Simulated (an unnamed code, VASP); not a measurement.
# BaSr3Ti4O12 in two plane-wave programs, part 2 of 3

One calculation is typed for both programs; each brings its own data sets. How far apart do they land? The cell is taken from a series of runs on this material, whose earlier steps may have relaxed, scaled, displaced or heated it; both programs get it as it stands.

VASP 6.6.1 and the unnamed code.

So far: Set-up; VASP: relaxation of cell and atoms, PBEsol, pair 1.

**3. The unnamed code: relaxation of cell and atoms, PBEsol, pair 1**

Level of this step: the unnamed code beside VASP: Kohn-Sham DFT, plane waves, PBEsol (unnamed code).

The unnamed code runs on its PAW soft_1 files.

The same cell, functional, mesh and smearing now go to the unnamed code.

Input file input.yaml:

```yaml
crystal:
  lattice:
    - [3.92875, 3.92875, 0.0]
    - [-3.92875, 3.92875, 0.0]
    - [0.0, 0.0, 7.8575]
  atoms:
    - { symbol: Ba, position: [0.0, 0.0, 0.0] }
    - { symbol: Sr, position: [0.0, 0.0, 0.5] }
    - { symbol: Sr, position: [0.5, 0.5, 0.0] }
    - { symbol: Sr, position: [0.5, 0.5, 0.5] }
    - { symbol: Ti, position: [0.5, 0.0, 0.25] }
    - { symbol: Ti, position: [0.5, 0.0, 0.75] }
    - { symbol: Ti, position: [0.0, 0.5, 0.25] }
    - { symbol: Ti, position: [0.0, 0.5, 0.75] }
    - { symbol: O, position: [0.5, 0.0, 0.0] }
    - { symbol: O, position: [0.25, 0.75, 0.25] }
    - { symbol: O, position: [0.25, 0.25, 0.25] }
    - { symbol: O, position: [0.5, 0.0, 0.5] }
    - { symbol: O, position: [0.25, 0.75, 0.75] }
    - { symbol: O, position: [0.25, 0.25, 0.75] }
    - { symbol: O, position: [0.0, 0.5, 0.0] }
    - { symbol: O, position: [0.75, 0.25, 0.25] }
    - { symbol: O, position: [0.75, 0.75, 0.25] }
    - { symbol: O, position: [0.0, 0.5, 0.5] }
    - { symbol: O, position: [0.75, 0.25, 0.75] }
    - { symbol: O, position: [0.75, 0.75, 0.75] }
kpoints:
  mp_grid: { grid: [5, 5, 4] }
scf:
  occupations: { method: fermi_dirac, width: 0.02 }
hamiltonian:
  xc: pbesol
  pseudopotentials: { kind: paw, paw: { folder: soft_1 }, xc_functional: pbe }
basis:
  ecutwfc: 600
output:
  forces: true
  stress: true
relax:
  f_tol: 0.005
  max_steps: 70
  cell: { stress_tol: 0.02, p_target: 0 }
```

Started as:

```bash
> dft run input.yaml --threads 4 --pin off --max-ram 10240MiB --backend cpu --events-out ev --progress --plain --runs-dir out
```

Numbers of over 12 decimals in the logs are rounded to 6 here.

Log:

```text
Engine: dft, aarch64-unknown-linux-gnu
Pseudopotentials: kind: paw
Pseudopotential: Ba, paw, valence charge 10, recommended cutoff 420 eV (normal), soft_1/Ba.paw
Pseudopotential: Sr, paw, valence charge 10, recommended cutoff 420 eV (normal), soft_1/Sr.paw
Pseudopotential: Ti, paw, valence charge 12, recommended cutoff 420 eV (normal), soft_1/Ti.paw
Pseudopotential: O, paw, valence charge 6, recommended cutoff 420 eV (normal), soft_1/O.paw
Functional definition: PBEsol
  exchange = pbesol_x
  correlation = pbesol_c
Crystal: 20 atoms, lattice volume = 242.562 Å³
Basis set: ecut = 600 eV, 8103 PW (Γ), exchange–correlation on 90×90×128 points (8 copies of the dense FFT grid, shifted against one another)
Bands: 100, of which v1, the nominal top of the filled ones, is band 80 counted from 1 (79 counted from 0)
Symmetry: 16 space group operations
Space group: P4/mmm (ITA 123), of the structure as read, at distance tolerance 6.2e-5 Å
k-points: 18 of 100
Non-local potential: Ba, projectors of the file, l = 0: 3, l = 1: 2, l = 2: 2, l = 3: 2
Non-local potential: Sr, projectors of the file, l = 0: 3, l = 1: 2, l = 2: 2
Non-local potential: Ti, projectors of the file, l = 0: 3, l = 1: 2, l = 2: 3, l = 3: 1
Non-local potential: O, projectors of the file, l = 0: 2, l = 1: 2, l = 2: 1
PAW form: soft (Blöchl's): semilocal exchange-correlation on the pseudo side does not see the compensation charge
PAW frozen core: Ba, regenerated for the run's functional, and the local potential with it (the file was generated under x = pbe(κ = 0.804, μ = 0.219515), c = pbe(β = 0.066725))
PAW frozen core: Sr, regenerated for the run's functional, and the local potential with it (the file was generated under x = pbe(κ = 0.804, μ = 0.219515), c = pbe(β = 0.066725))
PAW frozen core: Ti, regenerated for the run's functional, and the local potential with it (the file was generated under x = pbe(κ = 0.804, μ = 0.219515), c = pbe(β = 0.066725))
PAW frozen core: O, regenerated for the run's functional, and the local potential with it (the file was generated under x = pbe(κ = 0.804, μ = 0.219515), c = pbe(β = 0.066725))
PAW one-centre angular grid: Ba, 194 points (default); XC on 64 Gauss nodes
PAW one-centre angular grid: Sr, 110 points (default); XC on 64 Gauss nodes
PAW one-centre angular grid: Ti, 590 points (default); XC on 64 Gauss nodes
PAW one-centre angular grid: O, 110 points (default); XC on 64 Gauss nodes
Initial density: superposition of atomic densities (chi_scale 0.1, normalization cell, long waves kept (reshape's long-wave potential 0.02 eV rms))
Initial wavefunctions: pseudopotential atomic-orbital guess
Functional: x = pbesol(κ = 0.804, μ = 0.123457), c = pbesol(β = 0.046)
SCF iter   1: F=—  HF=-33000.654587 eV  |F-HF|=—  |Δ(HF+E_count)|=         —  Δρ=5.38e-2  dr2=6.85e0  ethr=3.10e-3  ⟨swp⟩=7.7  Hψ=8107  notcnv=0  defer=54
preconditioner: auto → Resta (q_TF=auto, 2.546 Å⁻¹)  ε∞=5.5  [insulator: Δε(μ)=2.011 eV  Ē_g=12.365 eV  σ=0.020 eV  W_gap=1.00  n_scr=66 (ndim 8)  ℏωp=26.1 eV  f_vac=0.000  D(μ)=0.00/eV (n_scr^D=0)  ε∞_Penn≈5.5]
SCF iter   2: F=—  HF=-32999.703260 eV  |F-HF|=—  |Δ(HF+E_count)|=   9.51e-1  Δρ=2.71e-2  dr2=2.30e0  ethr=3.10e-3  ⟨swp⟩=3.1  Hψ=2931  notcnv=0  defer=265
SCF iter   3: F=—  HF=-32999.394679 eV  |F-HF|=—  |Δ(HF+E_count)|=   3.09e-1  Δρ=7.74e-3  dr2=1.30e-1  ethr=1.44e-3  ⟨swp⟩=3.0  Hψ=3075  notcnv=0  defer=265
SCF iter   4: F=—  HF=-32999.386464 eV  |F-HF|=—  |Δ(HF+E_count)|=   8.21e-3  Δρ=2.23e-3  dr2=8.55e-3  ethr=8.11e-5  ⟨swp⟩=3.0  Hψ=2825  notcnv=0  defer=265
SCF iter   5: F=—  HF=-32999.389158 eV  |F-HF|=—  |Δ(HF+E_count)|=   2.69e-3  Δρ=3.14e-4  dr2=2.98e-4  ethr=5.34e-6  ⟨swp⟩=2.0  Hψ=2998  notcnv=0  defer=265
SCF iter   6: F=—  HF=-32999.389275 eV  |F-HF|=—  |Δ(HF+E_count)|=   1.17e-4  Δρ=8.90e-5  dr2=3.16e-5  ethr=1.86e-7  ⟨swp⟩=2.0  Hψ=2770  notcnv=0  defer=265
SCF iter   7: F=—  HF=-32999.389385 eV  |F-HF|=—  |Δ(HF+E_count)|=   1.10e-4  Δρ=2.99e-5  dr2=3.04e-6  ethr=1.97e-8  ⟨swp⟩=2.0  Hψ=2946  notcnv=0  defer=265
SCF iter   8: F=—  HF=-32999.389384 eV  |F-HF|=—  |Δ(HF+E_count)|=   7.13e-7  Δρ=1.38e-5  dr2=4.11e-7  ethr=1.90e-9  ⟨swp⟩=2.0  Hψ=2897  notcnv=0  defer=265
SCF iter   9: F=-32999.389384 eV  HF=-32999.389384 eV  |F-HF|=1.15e-8  |Δ(HF+E_count)|=   7.35e-8  Δρ=3.50e-6  dr2=2.37e-8  ethr=6.25e-11  ⟨swp⟩=5.0  Hψ=6753  notcnv=0
SCF 1 converged in 9 iterations: F = -32999.389384 eV  dr2 = 2.37e-8
  greatest PAW one-centre occupation: 0.998 electrons in one spin orbital (limit 2), on the Ti atom at site 7 (counted from 0), in its partial waves of l = 0
[...]
Crystal: 20 atoms, lattice volume = 239.407 Å³
iter 1 solved again at ethr=1.19e-10 eV; its pass at ethr=3.10e-3 eV (dr2=1.91e-7 eV) is discarded
[...]
preconditioner: auto → Resta (q_TF=auto, 2.551 Å⁻¹)  ε∞=5.8  [insulator: Δε(μ)=1.844 eV  Ē_g=12.141 eV  σ=0.020 eV  W_gap=1.00  n_scr=66 (ndim 8)  ℏωp=26.5 eV  f_vac=0.000  D(μ)=0.00/eV (n_scr^D=0)  ε∞_Penn≈5.8]
[...]
SCF 5 converged in 6 iterations: F = -32999.449057 eV  dr2 = 5.62e-12
[...]
SCF iter   3: F=—  HF=-32999.448798 eV  |F-HF|=—  |Δ(HF+E_count)|=   1.89e-8  Δρ=2.25e-6  dr2=1.25e-9  ethr=4.76e-12  ⟨swp⟩=2.6  Hψ=2990  notcnv=0
iter 4 did not close the SCF: its close was put off for the readings that it lacked (scf_convergence_deferred on its scf_iter line)
SCF iter   4: F=-32999.448798 eV  HF=-32999.448798 eV  |F-HF|=7.28e-12  |Δ(HF+E_count)|=   4.15e-9  Δρ=9.84e-8  dr2=1.34e-11  ethr=1.00e-12  ⟨swp⟩=2.0  Hψ=2809  notcnv=0
iter 5 did not close the SCF: its close was put off for the readings that it lacked (scf_convergence_deferred on its scf_iter line)
SCF iter   5: F=-32999.448798 eV  HF=-32999.448798 eV  |F-HF|=0.00e0  |Δ(HF+E_count)|=  7.28e-12  Δρ=2.67e-8  dr2=1.48e-12  ethr=1.00e-12  ⟨swp⟩=1.0  Hψ=1800  notcnv=0
iter 6 did not close the SCF: its close was put off for the readings that it lacked (scf_convergence_deferred on its scf_iter line)
SCF iter   6: F=-32999.448798 eV  HF=-32999.448798 eV  |F-HF|=0.00e0  |Δ(HF+E_count)|=    0.00e0  Δρ=8.00e-9  dr2=1.82e-13  ethr=1.00e-12  ⟨swp⟩=1.0  Hψ=1800  notcnv=0
iter 7 did not close the SCF: its close was put off for the readings that it lacked (scf_convergence_deferred on its scf_iter line)
SCF iter   7: F=-32999.448798 eV  HF=-32999.448798 eV  |F-HF|=0.00e0  |Δ(HF+E_count)|=  7.28e-12  Δρ=4.52e-9  dr2=2.65e-14  ethr=1.00e-12  ⟨swp⟩=1.0  Hψ=1800  notcnv=0
SCF iter   8: F=-32999.448798 eV  HF=-32999.448798 eV  |F-HF|=7.28e-12  |Δ(HF+E_count)|=    0.00e0  Δρ=2.08e-9  dr2=3.99e-15  ethr=1.00e-12  ⟨swp⟩=2.3  Hψ=4436  notcnv=0
SCF 6 converged in 8 iterations: F = -32999.448798 eV  dr2 = 3.99e-15
relax step   6: F+E_penalty+E_count = -32999.44879777 eV  Δ(F+E_penalty+E_count) = +2.595e-4 eV  max|allowed force component| = 1.829e-4 eV/Å  Δτ_max = 0.0000 Å  P = +0.001 GPa  Ω = 239.407 Å³  stress off target by 1.65e-2 GPa  SCF on the basis re-selected at this cell (its energy is not comparable with the rows above)  (8 SCF iters)
basis re-selected at this cell: Δ(F+E_penalty+E_count) = +2.595e-4 eV, ΔP = -0.001 GPa vs the last step (what re-selecting the basis moved, of the pressure what is left beyond the Pulay correction that the steps carried, after the strain that the cell walked since its last selection, with what the two solves' SCF thresholds leave and, on support functions, any second-order correction that the steps lacked; it is no m [...]
SCF converged after 8 iterations
Free energy (F): -32999.448798 eV
Harris-Foulkes:  -32999.448798 eV  (|F-HF|=7.28e-12)
Internal energy: -32999.448798 eV  (E = F + TS)
E sigma→0 (E₀):  -32999.448798 eV
Fermi energy:    11.025540 eV
--- Per-component energies (eV) ---
  E_band       = -740.355048
  E_kinetic    = 4004.540694
  E_local      = -9469.096796  (includes V_loc(G=0)·N_el)
  E_nonlocal   = 1663.583613
  E_hartree    = 3356.087881
  E_xc         = -2041.791634
  E_vxc        = -2282.570423  (∫ρ·V_xc dr)
  E_paw        = -18972.110863  (= ΣΔE_a)
  E_vpaw       = -1368.990141  (= ΣTr[D̂ρ^β])
  E_aug_tail   = 0.002244  (compensation charges beyond the density's cutoff)
  E_ewald      = -11542.199411
  E_core_change = 1.535474  (= ΣΔE_core)
  E_smearing   = -0.000000  (= −TS)
  E_closure    = -0.000000  (closes the sum)
  Σ components = -32999.448798   (vs F -32999.448798, Δ=0.00e0)
--- Forces (eV/Å), atoms counted from 1 ---
  atom   1  Ba     0.00000000    -0.00000000     0.00000000
  atom   2  Sr    -0.00000000    -0.00000000     0.00000000
  atom   3  Sr    -0.00000000     0.00000000     0.00000000
  atom   4  Sr    -0.00000000     0.00000000     0.00000000
  atom   5  Ti     0.00000000     0.00000000    -0.00018287
  atom   6  Ti     0.00000000     0.00000000     0.00018287
  atom   7  Ti     0.00000000     0.00000000    -0.00018287
  atom   8  Ti     0.00000000     0.00000000     0.00018287
  atom   9  O      0.00000000     0.00000000     0.00000000
  atom  10  O      0.00006133     0.00000000     0.00009613
  atom  11  O      0.00000000     0.00006133     0.00009613
  atom  12  O      0.00000000    -0.00000000     0.00000000
  atom  13  O      0.00006133     0.00000000    -0.00009613
  atom  14  O     -0.00000000     0.00006133    -0.00009613
  atom  15  O     -0.00000000    -0.00000000     0.00000000
  atom  16  O     -0.00006133     0.00000000     0.00009613
  atom  17  O     -0.00000000    -0.00006133     0.00009613
  atom  18  O      0.00000000     0.00000000     0.00000000
  atom  19  O     -0.00006133    -0.00000000    -0.00009613
  atom  20  O      0.00000000    -0.00006133    -0.00009613
  max |Σ_I F_I| component: 4.34e-19 eV/Å
--- Stress (GPa, compression-positive) ---
        0.009250       0.000000       0.000000
        0.000000       0.009250       0.000000
        0.000000       0.000000      -0.016475
  P = ⅓ Tr σ = 0.0007 GPa (0.007 kbar)
--- Relaxed structure (5 steps of the walk, 5 accepted, 1 SCFs on fresh bases) ---
  F+E_penalty+E_count = -32999.44879777 eV   max|allowed force component| = 1.829e-4 eV/Å   (the final SCF, on the basis selected at the relaxed cell)
  cell:  # Å, volume = 239.4071 Å³
    - [3.912075, 3.912075, 0.0]
    - [-3.912075, 3.912075, 0.0]
    - [0.0, 0.0, 7.821548]
  atoms:
    - { symbol: Ba, position: [0, 0, 0] }
    - { symbol: Sr, position: [0, 0, 0.5] }
    - { symbol: Sr, position: [0.5, 0.5, 0] }
    - { symbol: Sr, position: [0.5, 0.5, 0.5] }
    - { symbol: Ti, position: [0.5, 0.0, 0.252297] }
    - { symbol: Ti, position: [0.5, 0.0, 0.747703] }
    - { symbol: Ti, position: [0.0, 0.5, 0.252297] }
    - { symbol: Ti, position: [0.0, 0.5, 0.747703] }
    - { symbol: O, position: [0.5, 0.0, 0] }
    - { symbol: O, position: [0.251753, 0.748247, 0.254002] }
    - { symbol: O, position: [0.251753, 0.251753, 0.254002] }
    - { symbol: O, position: [0.5, 0.0, 0.5] }
    - { symbol: O, position: [0.251753, 0.748247, 0.745998] }
    - { symbol: O, position: [0.251753, 0.251753, 0.745998] }
    - { symbol: O, position: [0.0, 0.5, 0] }
    - { symbol: O, position: [0.748247, 0.251753, 0.254002] }
    - { symbol: O, position: [0.748247, 0.748247, 0.254002] }
    - { symbol: O, position: [0.0, 0.5, 0.5] }
    - { symbol: O, position: [0.748247, 0.251753, 0.745998] }
    - { symbol: O, position: [0.748247, 0.748247, 0.745998] }
```

Together with a second run for the bands and any earlier pass of the relaxation (not shown), it took 99 s on 4 threads of Arm Neoverse V1, shared host.

**4. Differences**

Known differences besides the potentials themselves: the unnamed code makes its cores anew for this functional, VASP keeps those of its PBE data sets; the unnamed code adds a Pulay correction to the stress that steers its cell, VASP none. Total energies have different zeros and are not compared.

Compared:

| quantity | unnamed code | VASP | difference |
| --- | --- | --- | --- |
| volume (Å³) | 239.41 | 240.48 | -0.45 % |
| edge a after relaxation, in the typed setting (Å) | 5.532 | 5.542 | -0.16 % |
| edge c after relaxation, in the typed setting (Å) | 7.822 | 7.831 | -0.12 % |

(Part 2 of 3 ends here.)

[Lines on the potential files, build, host, timing and source positions are cut from VASP's logs without a mark.]

[Logs are printed without paths, hosts, clocks, repeated set-up lines and the standing remarks that a program may print on its own settings, such as how far it seeks lower states.]

[Hosts, paths, dates, database ids (printed as entryN), source tags and the programs' standing remarks are cut or masked in the printed files.]

[VASP runs that did not converge can be left out without a line of their own.]
